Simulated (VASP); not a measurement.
Elastic constants (GPa) of a crystal from PBEsol GGA, VASP's PBE PAW potentials (set 64) (VASP):

|  | xx | yy | zz | yz | xz | xy |
|---|---|---|---|---|---|---|
| xx | 90.7 | 11.5 | 37.9 | 0.0 | 0.0 | 0.0 |
| yy | 11.5 | 78.5 | 2.8 | 0.0 | 0.0 | 0.0 |
| zz | 37.9 | 2.8 | 58.6 | 0.0 | 0.0 | 0.0 |
| yz | 0.0 | 0.0 | 0.0 | 2.2 | 0.0 | 0.0 |
| xz | 0.0 | 0.0 | 0.0 | 0.0 | 46.0 | 0.0 |
| xy | 0.0 | 0.0 | 0.0 | 0.0 | 0.0 | 10.4 |

Without a dispersion term in the relaxation, distances and binding between the weakly bound layers, chains or molecules are unreliable, and so is what depends on them. Finite-difference elastic constants of metals are sensitive to mesh and smearing; shear constants can be off by tens of GPa.

Problem. Work out the Voigt, Reuss and Hill moduli, Young's modulus and Poisson's ratio.

Solution. All eigenvalues are positive (smallest 2.2 GPa), so the crystal is elastically stable. That doesn't make it dynamically stable: the same run finds an imaginary zone-centre phonon (about 40i cm⁻¹), so this symmetry-held structure is a saddle point, not a minimum. K_V = (C11+C22+C33+2(C12+C13+C23))/9 = (227.8 + 2×52.2)/9 = 36.9 GPa; G_V = (227.8 − 52.2 + 3×58.6)/15 = 23.4 GPa. From the compliances, K_R = 33.9 GPa and G_R = 7.6 GPa. Hill: K = 35.4 GPa, G = 15.5 GPa, E = 9KG/(3K+G) = 40.6 GPa, ν = (3K−2G)/(2(3K+G)) = 0.309. K/G = 2.28, above Pugh's 1.75; universal anisotropy A^U = 10.5.

Problem. With a density of 6.80 g/cm³, what are the mean sound speeds?

Solution. v_l = √((K+4G/3)/ρ) = 2.87 km/s and v_t = √(G/ρ) = 1.51 km/s. The crystal is Sb (relaxed from the black-P structure, space group Cmce), orthorhombic.

The structure was generated: Sb was put into the black-P type (Cmce), which need not be its known phase. It was relaxed first, which changed the volume by -20 %.
